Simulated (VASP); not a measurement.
An input for the unnamed code (written as the equivalent of a VASP run, and not itself run):

Unnamed-code input:
```yaml
crystal:
  lattice:
    - [3.0870300, 0.0000000, 0.0000000]
    - [-1.5435150, 2.6734460, 0.0000000]
    - [0.0000000, 0.0000000, 6.5994300]
  atoms:
    - { symbol: Ti, position: [0.0000000, 0.0000000, 0.5000000] }
    - { symbol: Nb, position: [0.0000000, 0.0000000, 0.0000000] }
    - { symbol: B, position: [0.3333330, 0.6666670, 0.7407700] }
    - { symbol: B, position: [0.6666670, 0.3333330, 0.2592300] }
    - { symbol: B, position: [0.6666670, 0.3333330, 0.7407700] }
    - { symbol: B, position: [0.3333330, 0.6666670, 0.2592300] }
kpoints:
  mp_grid: { grid: [10, 10, 4] }
hamiltonian:
  xc: pbesol
  pseudopotentials: { kind: paw }
magnetization: { noncollinear: true, spin_orbit: true }
scf:
  occupations: { method: fermi_dirac, width: 0.1 }
  max_iter: 100
output: { forces: true, stress: true, eigenvalues: true }
```

Q: Translate this input to VASP (INCAR, KPOINTS, POSCAR, choice of POTCAR).

A: Several could match; the one computed here: 
**KPOINTS**
```
Automatic mesh
0
Gamma
10 10 4
0 0 0
```

### INCAR
```
LSORBIT  =  .TRUE.
LCHARG  =  .FALSE.
NELM  =  100   # most electronic steps
LMAXMIX  =  4   # l cut-off of mixed one-centre charges
GGA  =  PS
LREAL  =  .FALSE.
ENCUT  =  400
LORBIT  =  11
LWAVE  =  .FALSE.
EDIFF  =  1E-6   # SCF stop (eV)
LASPH  =  .TRUE.   # aspherical one-centre terms
MAGMOM  =  18*0.0
PREC  =  Accurate
SYSTEM  =  TiNbB4
GGA_COMPAT  =  .FALSE.
ISIF  =  2
ISMEAR  =  -1
ALGO  =  Normal   # blocked Davidson
LNONCOLLINEAR  =  .TRUE.
SIGMA  =  0.1
```

**POSCAR**
```
TiNbB4
3.087030
  1.0000000000   0.0000000000   0.0000000000
 -0.5000000000   0.8660252735   0.0000000000
  0.0000000000   0.0000000000   2.1377926356
Ti Nb B
1 1 4
Cartesian
  0.0000000000   0.0000000000   1.0688963178
  0.0000000000   0.0000000000   0.0000000000
 -0.0000005000   0.5773504710   1.5836126507
  0.5000005000   0.2886748025   0.5541799849
  0.5000005000   0.2886748025   1.5836126507
 -0.0000005000   0.5773504710   0.5541799849
```

POTCAR, in this order: Ti_sv Nb_sv B (PBE.64 set). Program: vasp_ncl.

Limits of the translation: each code has its own PAW files, so the cut-off isn't converted (ENCUT is set for VASP's; basis.ecutwfc is left out, and the unnamed code then takes the one that its files recommend); the unnamed code stops its SCF on the density residual and VASP on the energy change (EDIFF).

The structure comes from a computed database's TiNbB4 entry; how it stands against other phases isn't given here. The cell was not relaxed at this level. The run is one of a series of settings (GGA_COMPAT = .FALSE., LNONCOLLINEAR = .TRUE., LSORBIT = .TRUE., MAGMOM = 0.0 0.0 0.0 0.0 0.0 0.0 0.0 0.0 0.0 0.0 0.0 0.0 0.0 0.0 0.0 0.0 0.0 0.0, program vasp_ncl against the base run), some of them coarse on purpose.
